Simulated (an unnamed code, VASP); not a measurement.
# SnSe2 in two plane-wave programs, part 2 of 3

Wanted: the spread between two codes on one cell, functional and k mesh. The cell is taken from a series of runs on this material, whose earlier steps may have relaxed, scaled, displaced or heated it; both programs get it as it stands.

VASP 6.6.1 and the unnamed code.

So far: Starting point; VASP: zone-centre phonons, LDA.

### Step 2. VASP: zone-centre phonons, LDA (continued)

Level of this step: LDA; plane waves and PAW (Sn_d, Se) (VASP).

Parts of OUTCAR (step 2):

```text
ion  position               nearest neighbor table
   1  0.000  0.000  0.334-   2 2.69   3 2.69   2 2.69   3 2.69   3 2.69   2 2.69
   2  0.333  0.667  0.387-   1 2.69   1 2.69   1 2.69
   3  0.667  0.333  0.281-   1 2.69   1 2.69   1 2.69

  LATTYP: Found a hexagonal cell.
 ALAT       =     3.7695304131
 C/A-ratio  =     7.9392382393

 Subroutine GETGRP returns: Found 12 space group operations
 (whereof  6 operations were pure point group operations)

The static configuration has the point symmetry C_3v.
 The point group associated with its full space group is D_3d.

 Found     12 irreducible k-points:

   k-points           NKPTS =     12   k-points in BZ     NKDIM =     12   number of bands    NBANDS=     19

   dimension x,y,z NGX =    28 NGY =   28 NGZ =  224
   dimension x,y,z NGXF=    56 NGYF=   56 NGZF=  448

   ENCUT  =  500.0 eV  36.75 Ry    6.06 a.u.   6.87  6.87 54.56*2*pi/ulx,y,z

   NELECT =      26.0000    total number of electrons

 k-points in reciprocal lattice and weights: Automatic mesh
   0.00000000  0.00000000  0.00000000       0.012
   0.11111111  0.00000000  0.00000000       0.074
   0.22222222  0.00000000  0.00000000       0.074
   0.33333333  0.00000000  0.00000000       0.074
   0.44444444  0.00000000  0.00000000       0.074
   0.11111111  0.11111111  0.00000000       0.074
   0.22222222  0.11111111  0.00000000       0.148
   0.33333333  0.11111111  0.00000000       0.148
   0.44444444  0.11111111  0.00000000       0.074
   0.22222222  0.22222222  0.00000000       0.074
   0.33333333  0.22222222  0.00000000       0.148
   0.33333333  0.33333333  0.00000000       0.025

 average (electrostatic) potential at core
       1-110.4480       2 -67.5628       3 -67.5628

  Total        0.0657838      0.0657838      0.0579253      0.0000000     -0.0000000     -0.0000000
  in kB        0.2861924      0.2861924      0.2520039      0.0000000     -0.0000000     -0.0000000
  external PRESSURE =       0.2747963 kB  Pullay stress =       0.0000000 kB

  energy-cutoff  :      500.00
  volume of cell :      368.27
      direct lattice vectors                 reciprocal lattice vectors
     3.769530413  0.000000000  0.000000000     0.265285033  0.153162385  0.000000000
    -1.884765207  3.264509098  0.000000000     0.000000000  0.306324770  0.000000000
     0.000000000  0.000000000 29.927200000     0.000000000  0.000000000  0.033414419

 POSITION                                       TOTAL-FORCE (eV/Angst)
 -----------------------------------------------------------------------------------
      0.00000      0.00000     10.00000        -0.000000      0.000000     -0.000000
     -0.00000      2.17634     11.57839         0.000000      0.000000      0.022124
      1.88477      1.08817      8.42161        -0.000000      0.000000     -0.022124
 -----------------------------------------------------------------------------------
    total drift:                               -0.000000     -0.000000      0.000003

 MACROSCOPIC STATIC DIELECTRIC TENSOR (including local field effects in DFT)
 ------------------------------------------------------
           3.205119     0.000000     0.000000
           0.000000     3.205119     0.000000
           0.000000     0.000000     1.214485
 ------------------------------------------------------

 PIEZOELECTRIC TENSOR (including local field effects)  for field in x, y, z        (C/m^2)
          XX          YY          ZZ          XY          YZ          ZX
  --------------------------------------------------------------------------------
  x     0.00000    -0.00000     0.00000     0.00000     0.00000     0.00000
  y     0.00000    -0.00000     0.00000     0.00000     0.00000     0.00000
  z     0.00000     0.00000     0.00000     0.00000     0.00000     0.00000

 BORN EFFECTIVE CHARGES (including local field effects) (in |e|, cummulative output)
 ---------------------------------------------------------------------------------
 ion    1
    1     4.90482     0.00000    -0.00000
    2     0.00000     4.90482     0.00000
    3     0.00000     0.00000     0.34622
 ion    2
    1    -2.45241    -0.00000     0.00000
    2    -0.00000    -2.45241     0.00000
    3     0.00000     0.00000    -0.17311
 ion    3
    1    -2.45241    -0.00000     0.00000
    2    -0.00000    -2.45241     0.00000
    3     0.00000     0.00000    -0.17311

 Eigenvectors and eigenvalues of the dynamical matrix
 ----------------------------------------------------

   1 f  =    7.873714 THz    49.472004 2PiTHz  262.638826 cm-1    32.563050 meV
             X         Y         Z           dx          dy          dz
      0.000000  0.000000 10.000000     0.000000   -0.000000   -0.755681
     -0.000000  2.176339 11.578394     0.000000   -0.000000    0.463112
      1.884765  1.088170  8.421606    -0.000000    0.000000    0.463112

   2 f  =    5.648026 THz    35.487594 2PiTHz  188.397869 cm-1    23.358348 meV
             X         Y         Z           dx          dy          dz
      0.000000  0.000000 10.000000     0.000000   -0.000000    0.000000
     -0.000000  2.176339 11.578394     0.000000    0.000000    0.707107
      1.884765  1.088170  8.421606    -0.000000    0.000000   -0.707107

   3 f  =    4.524922 THz    28.430923 2PiTHz  150.935149 cm-1    18.713565 meV
             X         Y         Z           dx          dy          dz
      0.000000  0.000000 10.000000    -0.437412   -0.614785   -0.000000
     -0.000000  2.176339 11.578394     0.269030    0.378124   -0.000000
      1.884765  1.088170  8.421606     0.269030    0.378124    0.000000

   4 f  =    4.524922 THz    28.430923 2PiTHz  150.935149 cm-1    18.713565 meV
             X         Y         Z           dx          dy          dz
      0.000000  0.000000 10.000000     0.614785   -0.437412    0.000000
     -0.000000  2.176339 11.578394    -0.378124    0.269030    0.000000
      1.884765  1.088170  8.421606    -0.378124    0.269030    0.000000

   5 f  =    3.340836 THz    20.991093 2PiTHz  111.438299 cm-1    13.816582 meV
             X         Y         Z           dx          dy          dz
      0.000000  0.000000 10.000000     0.000000   -0.000000    0.000000
     -0.000000  2.176339 11.578394     0.409930    0.576158    0.000000
      1.884765  1.088170  8.421606    -0.409930   -0.576158    0.000000

   6 f  =    3.340836 THz    20.991093 2PiTHz  111.438299 cm-1    13.816582 meV
             X         Y         Z           dx          dy          dz
      0.000000  0.000000 10.000000    -0.000000    0.000000   -0.000000
     -0.000000  2.176339 11.578394     0.576158   -0.409930   -0.000000
      1.884765  1.088170  8.421606    -0.576158    0.409930    0.000000

   7 f/i=    0.001458 THz     0.009162 2PiTHz    0.048640 cm-1     0.006031 meV
             X         Y         Z           dx          dy          dz
      0.000000  0.000000 10.000000    -0.000000   -0.000000    0.654940
     -0.000000  2.176339 11.578394    -0.000000   -0.000000    0.534347
      1.884765  1.088170  8.421606    -0.000000   -0.000000    0.534347

   8 f/i=    0.007224 THz     0.045390 2PiTHz    0.240967 cm-1     0.029876 meV
             X         Y         Z           dx          dy          dz
      0.000000  0.000000 10.000000    -0.414997    0.508416    0.000000
     -0.000000  2.176339 11.578394    -0.337369    0.413313    0.000000
      1.884765  1.088170  8.421606    -0.337369    0.413313    0.000000

   9 f/i=    0.007224 THz     0.045390 2PiTHz    0.240967 cm-1     0.029876 meV
             X         Y         Z           dx          dy          dz
      0.000000  0.000000 10.000000    -0.508416   -0.414997   -0.000000
     -0.000000  2.176339 11.578394    -0.413313   -0.337369   -0.000000
      1.884765  1.088170  8.421606    -0.413313   -0.337369   -0.000000

 MACROSCOPIC STATIC DIELECTRIC TENSOR IONIC CONTRIBUTION
 ------------------------------------------------------
           2.083349     0.000000    -0.000000
           0.000000     2.083349    -0.000000
          -0.000000    -0.000000     0.003426
 ------------------------------------------------------

 ELASTIC MODULI CONTR FROM IONIC RELAXATION (kBar)
 Direction    XX          YY          ZZ          XY          YZ          ZX
 --------------------------------------------------------------------------------
 XX         -39.3792    -34.7891    -90.7004     -0.0000     11.2986      0.0000
 YY         -34.7891    -39.3792    -90.7004     -0.0000    -11.2986     -0.0000
 ZZ         -90.7004    -90.7004   -221.8352     -0.0000      0.0000     -0.0000
 XY          -0.0000     -0.0000     -0.0000     -2.2951     -0.0000     14.4246
 YZ          11.2986    -11.2986      0.0000     -0.0000    -55.6228     -0.0000
 ZX           0.0000     -0.0000     -0.0000     14.4246     -0.0000    -90.6598
 --------------------------------------------------------------------------------

 PIEZOELECTRIC TENSOR IONIC CONTR  for field in x, y, z        (C/m^2)
          XX          YY          ZZ          XY          YZ          ZX
  --------------------------------------------------------------------------------
  x     0.00000    -0.00000     0.00000     0.00000    -0.00000    -0.00000
  y     0.00000     0.00000     0.00000    -0.00000    -0.00000     0.00000
  z    -0.00000    -0.00000    -0.00000    -0.00000     0.00000     0.00000
```

The dielectric response converges more slowly with the mesh than energies do, so tensor and charges may still move on a finer one.

(Continued in part 3 of 3.)

[Lines on the potential files, build, host, timing and source positions are cut from VASP's logs without a mark.]

[Logs are printed without paths, hosts, clocks, repeated set-up lines and the standing remarks that a program may print on its own settings, such as how far it seeks lower states.]

[Hosts, paths, dates, database ids (printed as entryN), source tags and the programs' standing remarks are cut or masked in the printed files.]

[VASP runs that did not converge can be left out without a line of their own.]
